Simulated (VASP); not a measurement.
**TlGa: single point with PBE**

Crystal: TlGa.

```
Tl Ga
1.0
     0.00000    3.02488    3.02488
     3.02488    0.00000    3.02488
     3.02488    3.02488    0.00000
Tl Ga
1 1
Direct
  0.00000 0.00000 0.00000
  0.50000 0.50000 0.50000
```

The cell was built by a generator and needn't be a form met in nature.

```json
{"Program": "VASP 6.6.1", "Task": "single point", "Functional": "PBE", "Potentials or basis": "VASP PAW PBE potentials, release 64 (Tl_d, Ga_d)", "Cutoff": "520 eV", "k mesh": "8 × 8 × 8", "Occupations": "fermi-dirac, width 0.05 eV", "Spin": "no spin polarisation", "Further INCAR settings": "ALGO = Normal; EDIFF = 1e-07; NBANDS = 20"}
```

- Pressure: -0.7 GPa
- Band gap on the k mesh: none (metal or under the smearing width)

Levels at points of the mesh, in eV from the Fermi level:
```csv
k point,band 10,band 11,band 12,band 13,band 14,band 15,band 16,band 17
"(0.00, 0.00, 0.00)",-11.40,-9.64,0.57,2.00,2.00,2.00,7.45,7.45
"(0.50, 0.00, 0.00)",-11.34,-6.68,-6.29,3.04,3.04,3.33,3.33,3.48
"(0.50, 0.50, 0.00)",-11.31,-6.25,-3.20,-2.87,-0.52,-0.52,4.54,10.05
```

Run time: 11 s on 1 thread of Intel(R) Xeon(R) 6975P-C (Granite Rapids), on a shared host, peak memory 0.18 GiB.

The run has no spin-orbit coupling, so splittings on Tl are missing.
